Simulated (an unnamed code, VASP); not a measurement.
# V (ladder V chain) in two plane-wave programs, part 2 of 2

One calculation is typed for both programs; each brings its own data sets. How far apart do they land? Of the first pair: The structure shown is the start of the unnamed-code relaxation below; VASP solves that cell, so the two are compared at the walk's first step.

VASP 6.6.1 and the unnamed code.

So far. Step 5 (unnamed code: relaxation, PBE): This is the run of step 2 again, met here at its other cell. Step 7 (Comparison): The forces differ by 147 meV/Å r.m.s., where the r.m.s. force is 0.000 eV/Å in the unnamed code and 0.147 eV/Å in VASP: the atoms lie near their places of rest in the unnamed code, so a percentage would say little (all taken over all components).

In doubt: warnings of the run leave room for a lower electronic state (step 8), so energies may not be the lowest and differences between runs may mislead.

### Step 8. The unnamed code: relaxation, RPBE

Level of this step: the unnamed code beside VASP: Kohn-Sham DFT, plane waves, RPBE (unnamed code).

The two programs are compared at the cell with which this relaxation starts, whose forces are those of its first step. The cell compared in this pair holds 202.11 Å³, against 172.50 Å³ for the pair before.

The structure compared here is the start of the unnamed-code relaxation; VASP solves that cell, so the two are compared at the walk's first step.

input.yaml reads:

```yaml
crystal:
  lattice:
    - [9.0, 0.0, 0.0]
    - [0.0, 7.5, 0.0]
    - [0.0, 0.0, 2.99421]
  atoms:
    - { symbol: V, position: [0.35788, 0.5, 0.0], spin: 3.0 }
    - { symbol: V, position: [0.64212, 0.5, 0.5], spin: 3.0 }
magnetization:
  spin_polarized: true
kpoints:
  mp_grid: { grid: [1, 1, 27] }
scf:
  occupations: { method: fermi_dirac, width: 0.05 }
hamiltonian:
  xc: rpbe
relax:
  cell: { fix: [a, b, alpha, beta, gamma] }
  max_steps: 60
```

Run with:

```sh
$ dft run input.yaml --threads 4 --pin off --max-ram 8192MiB --backend cpu --events-out ev --progress --plain --runs-dir out
```

Numbers of over 12 decimals in the logs are rounded to 6 here.

Output:

```text
[...]
Crystal: 2 atoms, lattice volume = 202.109 Å³
Basis set: ecut = 420 eV, 3901 PW (Γ), exchange–correlation on 128×108×48 points (8 copies of the dense FFT grid, shifted against one another)
Bands: 20, of which v1, the nominal top of the filled ones, is band 13 counted from 1 (12 counted from 0)
Symmetry: 8 space group operations
[...]
-0.000000      -0.179065      -0.000000
        0.000000      -0.000000      -0.017596
  P = ⅓ Tr σ = 0.0223 GPa (0.223 kbar)
--- Relaxed structure (6 steps of the walk, 6 accepted, 1 SCFs on fresh bases) ---
[...]
cell:  # Å, volume = 177.7652 Å³
    - [9.0, 0, 0]
    - [0, 7.5, 0]
    - [0, 0, 2.633558]
  atoms:
    - { symbol: V, position: [0.370333, 0.5, 0] }
    - { symbol: V, position: [0.629667, 0.5, 0.5] }
[key lines of the parts left out:]
SCF converged after 9 iterations
Magnetization: 6.2870 μB (16.1435 up, 9.8565 down)
Free energy (F): -5827.653988 eV
Fermi energy:    -0.106485 eV
```

Wall time 14 s (4 threads of Arm Neoverse V2, shared host).

### Step 9. VASP: single point, RPBE, start cell

The same cell, functional, mesh and smearing now go to VASP, with its own data sets.

INCAR reads:

```
SYSTEM = V
PREC = Accurate
ENCUT = 400
EDIFF = 1E-06
NELM = 200
ISMEAR = -1
SIGMA = 0.05
LREAL = .FALSE.
ALGO = Normal
GGA = RP
NBANDS = 23
ISPIN = 2
MAGMOM = 2.24 2.24
LASPH = .TRUE.
LMAXMIX = 4
LORBIT = 11
LWAVE = .FALSE.
LCHARG = .FALSE.
ISIF = 2
GGA_COMPAT = .FALSE.
KPAR = 2
```

POSCAR reads:

```
V
1.0
    9.0000000000      0.0000000000      0.0000000000
    0.0000000000      7.5000000000      0.0000000000
    0.0000000000      0.0000000000      2.9942100000
V
2
Direct
    0.3578800000      0.5000000000      0.0000000000
    0.6421200000      0.5000000000      0.5000000000
```

KPOINTS reads:

```
Automatic mesh
0
Gamma
1 1 27
0 0 0
```

Potentials, in the order of the species: V_sv (PBE family, release 64).

Run with:

```sh
$ mpirun -np 2 vasp_std
```

Output:

```text
[banner, memory and clock lines left out]
running    2 mpi-ranks, on    1 nodes
[...]
|                                                                             |
|               ----> ADVICE to this user running VASP <----                  |
|                                                                             |
|     You enforced a specific xc type in the INCAR file but a different       |
|     [... a line on the potential file left out ...]
|     I HOPE YOU KNOW WHAT YOU ARE DOING!                                     |
|                                                                             |

 LDA part: xc-table for (Slater+PW92), standard interpolation
 POSCAR, INCAR and KPOINTS ok, starting setup
[...]
entering main loop
       N       E                     dE             d eps       ncg     rms          rms(c)
DAV:   1     0.174328517435E+03    0.17433E+03   -0.13883E+04  1744   0.719E+02
DAV:   2    -0.636727414703E+01   -0.18070E+03   -0.17594E+03  1501   0.268E+02
DAV:   3    -0.109704604081E+02   -0.46032E+01   -0.43227E+01  1578   0.463E+01
DAV:   4    -0.110390570095E+02   -0.68597E-01   -0.68394E-01  1402   0.555E+00
[...]
DAV:  22    -0.108262401655E+02   -0.57345E-06   -0.50719E-05  1078   0.284E-02    0.699E-04
DAV:  23    -0.108262334214E+02    0.67441E-05   -0.17210E-05  1092   0.167E-02    0.293E-04
DAV:  24    -0.108262332000E+02    0.22141E-06   -0.19175E-06  1066   0.560E-03
   1 F= -.10826233E+02 E0= -.10802181E+02  d E =-.481050E-01  mag=     7.8039
```

From OUTCAR (step 9):

```text
  Total       -1.6120855     -0.5972379     -2.8744312      0.0000000      0.0000000      0.0000000
  in kB      -12.7794632     -4.7344760    -22.7864393      0.0000000      0.0000000      0.0000000
  external PRESSURE =     -13.4334595 kB  Pullay stress =       0.0000000 kB

 POSITION                                       TOTAL-FORCE (eV/Angst)
 -----------------------------------------------------------------------------------
      3.22092      3.75000      0.00000         0.574631      0.000000      0.000000
      5.77908      3.75000      1.49710        -0.574631      0.000000      0.000000
 -----------------------------------------------------------------------------------
    total drift:                                0.000000     -0.000000     -0.000000

  FREE ENERGIE OF THE ION-ELECTRON SYSTEM (eV)
  ---------------------------------------------------
  free  energy   TOTEN  =       -10.8262332000 eV

  energy  without entropy=      -10.7781281787  energy(sigma->0) =      -10.80218069

 magnetization (x)
# of ion       s       p       d       tot
------------------------------------------
    1        0.065   0.050   2.852   2.968
    2        0.065   0.050   2.852   2.968
--------------------------------------------------
tot          0.131   0.100   5.705   5.936

[... 1 part as in an earlier step ...]

[... 2 further parts left out ...]
[key lines of the parts left out:]
E-fermi :  -1.4582
```

The magnetic state follows from one typed start and may not be the lowest.

### Step 10. Comparison

What differs besides the data sets and the points named for the pairs above, as far as they apply: VASP starts from the moments at which the unnamed code ended; the unnamed code makes its cores anew for this functional, VASP keeps those of its PBE data sets. Total energies have different zeros and are not compared.

Forces (eV/Å; atoms numbered as in POSCAR):

```csv
atom,"unnamed code x, y, z","VASP x, y, z"
V1,"0.581, 0.000, 0.000","0.575, 0.000, 0.000"
V2,"-0.581, 0.000, 0.000","-0.575, 0.000, 0.000"
```

The forces differ by 3.7 meV/Å r.m.s., which is 1.1 % of the r.m.s. force of 0.332 eV/Å (both taken over all components). Moments aren't recorded for both runs of this pair, so they may hold unlike magnetic states.

### Step 11. Summary of results

| Item | Value |
| --- | --- |
| r.m.s. force difference (single point, PBE, start cell, pair 1) | 0.12 % of the r.m.s. force |
| r.m.s. force difference (single point, PBE, cell relaxed in part, pair 2) | 147 meV/Å |
| r.m.s. force difference (single point, RPBE, start cell) | 1.1 % of the r.m.s. force |

**Reading.** The r.m.s. force difference is 147 meV/Å (single point, PBE, cell relaxed in part, pair 2), beyond the 12 meV/Å picked in this series as the mark of a large difference. What causes the difference of the single point, PBE, cell relaxed in part, pair 2 pair stays open here. Such differences can come from data sets, numerical settings and the points named under the comparisons, not from the functional's error against experiment.

[Lines on the potential files, build, host, timing and source positions are cut from VASP's logs without a mark.]

[Logs are printed without paths, hosts, clocks, repeated set-up lines and the standing remarks that a program may print on its own settings, such as how far it seeks lower states.]

[Hosts, paths, dates, database ids (printed as entryN), source tags and the programs' standing remarks are cut or masked in the printed files.]

[VASP runs that did not converge can be left out without a line of their own.]
